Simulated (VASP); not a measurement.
Computed with PBE GGA, VASP's PBE PAW potentials (set 64) (plane waves; VASP 6.6.1).

Input for VASP

INCAR:
```
IBRION=2   # conjugate gradients
NELMIN=4
ALGO=Normal   # blocked Davidson
LDIPOL=.TRUE.
NSW=50   # most ionic steps
EDIFFG=-0.03
LASPH=.TRUE.
PREC=Normal
SYSTEM=Mg16Si
ISMEAR=1   # Methfessel-Paxton
ENCUT=400   # plane-wave cut-off (eV)
SIGMA=0.1   # width (eV)
IDIPOL=3
LCHARG=.FALSE.
LREAL=.FALSE.   # projection in real space or not
DIPOL=0.5 0.5 0.5
ISIF=2   # forces and stress, cell fixed
NELM=100
LWAVE=.TRUE.
EDIFF=1E-5
GGA=PE   # PBE
```

**POSCAR**
```
Mg16Si
1
    6.4205938671     0.0000000000     0.0000000000
    3.2102964335     5.5603974380     0.0000000000
    0.0000000000     0.0000000000    21.4107698874
Mg Si
16 1
Direct
 -0.1666670000   0.3333330000   0.3208800000
  0.3333330000   0.3333330000   0.3208800000
 -0.1666670000   0.8333330000   0.3208800000
  0.3333330000   0.8333330000   0.3208800000
  0.0000000000   0.0000000000   0.4402930000
  0.5000000000   0.0000000000   0.4402930000
  0.0000000000   0.5000000000   0.4402930000
  0.5000000000   0.5000000000   0.4402930000
 -0.1666670000   0.3333330000   0.5597070000
  0.3333330000   0.3333330000   0.5597070000
 -0.1666670000   0.8333330000   0.5597070000
  0.3333330000   0.8333330000   0.5597070000
  0.0000000000   0.0000000000   0.6791200000
  0.5000000000   0.0000000000   0.6791200000
  0.0000000000   0.5000000000   0.6791200000
  0.5000000000   0.5000000000   0.6791200000
  0.0000000000   0.0000000000   0.7946370000
```

**KPOINTS**
```
Automatic mesh
0
Gamma
5 5 1
0 0 0
```

POTCAR, in this order: Mg Si (PBE.64 set). Program: vasp_std.

Problem. Estimate the energy per atom (σ→0), band gap (on the k-mesh).

Solution. 
```yaml
energy per atom (σ→0): -1.479 eV/atom
band gap (on the k-mesh): none (metal, semimetal or under 0.01 eV)
```

**OSZICAR**
```
...
  24 F= -.25138606E+02 E0= -.25140079E+02  d E =-.304995E-02
       N       E                     dE             d eps       ncg     rms          rms(c)
DAV:   1    -0.251392015959E+02   -0.59645E-03   -0.79770E-03   273   0.413E-01    0.190E-02
DAV:   2    -0.251392395756E+02   -0.37980E-04   -0.49324E-04   356   0.973E-02    0.990E-03
DAV:   3    -0.251392565430E+02   -0.16967E-04   -0.15399E-04   304   0.511E-02    0.123E-02
DAV:   4    -0.251392383680E+02    0.18175E-04   -0.80219E-05   248   0.382E-02    0.526E-03
DAV:   5    -0.251392400831E+02   -0.17152E-05   -0.16883E-05   180   0.201E-02
  25 F= -.25139240E+02 E0= -.25140658E+02  d E =-.633959E-03
```

The cell is a thin slab with vacuum, built from Mg (hcp): (001) face, Si adsorbed on top of a Mg atom. Symmetry keeps Si above that atom as the slab relaxes, so this needn't be the most stable site.
